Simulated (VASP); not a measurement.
# BH₃, self-consistent run: which settings are enough?

BH₃, molecule in box, 4 atoms in the cell. R2SCAN; PAW potentials B, H (PBE set). VASP 6.6.1.

Wanted: energy within 1 meV/atom.

What the run is for: comparing ways to reach the ground state; Accuracy asked: standard.

POSCAR:
```
BH3
1.0
   11.0000000000      0.0000000000      0.0000000000
    0.0000000000     11.0000000000      0.0000000000
    0.0000000000      0.0000000000     11.0000000000
B H
1 3
Direct
    0.4880000000      0.5199409100      0.5052681800
    0.5760272700      0.5560136400      0.5574409100
    0.4616272700      0.4147863600      0.5096409100
    0.4263363600      0.5890318200      0.4487409100
```

## Way to the ground state (with a PBE run first, the time holds both)

| Way to the ground state (with a PBE run first, the time holds both) | Energy less reference (meV/atom) | Time (s) |
|---|---|---|
| plain run (ALGO Normal) | 0.0 | 196 |
| PBE orbitals, then all bands at once (ALGO All, ISEARCH 1) | 0.0 | 144 |
| PBE orbitals, then ALGO Normal | 0.0 | 152 |
| ALGO Fast | 0.0 | 329 |
| all bands at once from scratch | 0.0 | 151 |
| PBE orbitals, then damped steps (TIME 0.2) | 0.0 | 140 |
| PBE orbitals, then damped steps (TIME 0.5) | 0.0 | 116 |
| linear mixing | 0.0 | 103 |
| slow linear mixing | 0.0 | 239 |
| more empty bands | 0.0 | 316 |
| kinetic-energy density not mixed (LMIXTAU F) | 0.0 | 120 |

## Question

For each series: keep the first row unless others stay within the tolerance and take at least 30 % less time, and then take the fastest.

## Answer

- Way to the ground state (with a PBE run first, the time holds both): linear mixing

## The input

INCAR:
```
ALGO = Normal
AMIX = 0.2
BMIX = 1E-4
EDIFF = 1E-6
EFERMI = MIDGAP
ENCUT = 460
GGA_COMPAT = F
ISIF = 0
ISMEAR = 0
LASPH = T
LCHARG = F
LMIXTAU = T
LREAL = F
LWAVE = F
METAGGA = R2SCAN
NELM = 100
NELMDL = -8
PREC = Accurate
SIGMA = 0.03
```

KPOINTS:
```
k-points
0
Gamma
  1 1 1
```

Commands:
```
cat potpaw_PBE.64/B/POTCAR potpaw_PBE.64/H/POTCAR > POTCAR
mpirun -np 1 vasp_gam > vasp.out
```

The chosen input took VASP 6.6.1 103 s on 1 core (AMD EPYC 9R14 (Zen 4)), a shared host.
